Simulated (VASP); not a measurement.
Calculation: r2SCAN meta-GGA, VASP's PBE PAW potentials (set 64) (plane waves; VASP).

Gaps are without spin-orbit coupling.

- volume per atom: 27.83 Å³/atom
- band gap (over mesh and band path): 2.62 eV
- smallest direct gap (over mesh and band path): 2.72 eV

Q: Which relaxed crystal gives these values?
A) Zn3CdS4, P-43m (215)
B) BAsO4, I-4 (82)
C) AlN, F-43m (216)
D) MnBr2, P-3m1 (164)

A: D, MnBr2, P-3m1 (164), run in ferromagnetic order (the real crystal is antiferromagnetic at low temperature)
